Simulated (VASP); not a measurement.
A convergence study with VASP on KF (rock salt): a few settings are varied, all else stays as given below, so the limit is that of these other settings. The cell's lengths are 1 % over those of the tabulated start and one atom is moved, so it is off equilibrium.

```
CELL_PARAMETERS angstrom
      0.00000     2.70175     2.70175
      2.70175     0.00000     2.70175
      2.70175     2.70175     0.00000
ATOMIC_POSITIONS crystal
  K  0.00000 0.00000 0.00000
  F  0.48879 0.51122 0.51121
```

These are PBE GGA, VASP's PBE PAW potentials (set 64) (plane waves; VASP 6.6.1) values and carry that method's errors. The last row used: LREAL = Auto, 700 eV cut-off, 7×7×7 Γ-centred mesh, Gaussian smearing of 0.050 eV, potentials K_sv F.

Gaps are read on the run's mesh, which can miss a band edge.

```tsv
setting	E (eV/atom)	pressure (GPa)	gap on the mesh (eV)	plane waves
ENCUT = 400, LREAL = .FALSE., PREC = Normal	-4.1579	-4.14	6.020	726
ENCUT = 500, LREAL = .FALSE., PREC = Normal	-4.1480	0.24	5.995	1011
ENCUT = 600, LREAL = .FALSE., PREC = Normal	-4.1489	0.31	5.997	1363
ENCUT = 700, LREAL = .FALSE., PREC = Normal	-4.1501	0.29	5.999	1673
ENCUT = 500, LREAL = .FALSE., PREC = Accurate	-4.1479	0.23	5.995	1011
ENCUT = 600, LREAL = .FALSE., PREC = Accurate	-4.1489	0.31	5.997	1363
ENCUT = 400, LREAL = Auto, PREC = Normal	-4.1575	-4.13	6.020	726
ENCUT = 500, LREAL = Auto, PREC = Normal	-4.1474	0.22	5.995	1011
ENCUT = 600, LREAL = Auto, PREC = Normal	-4.1489	0.38	5.997	1363
ENCUT = 700, LREAL = Auto, PREC = Normal	-4.1499	0.24	5.999	1673
ENCUT = 400, LREAL = Auto, PREC = Accurate	-4.1576	-4.17	6.020	726
ENCUT = 500, LREAL = Auto, PREC = Accurate	-4.1484	0.24	5.995	1011
ENCUT = 600, LREAL = Auto, PREC = Accurate	-4.1490	0.31	5.997	1363
ENCUT = 700, LREAL = Auto, PREC = Accurate	-4.1502	0.28	5.999	1673
```

Left out are rungs that failed or repeat a setting and relaxations that didn't move; long series are thinned to 24 rows.

The compound is KF in the rock salt structure. The cell was not relaxed at this level, it is distorted from the ideal structure.
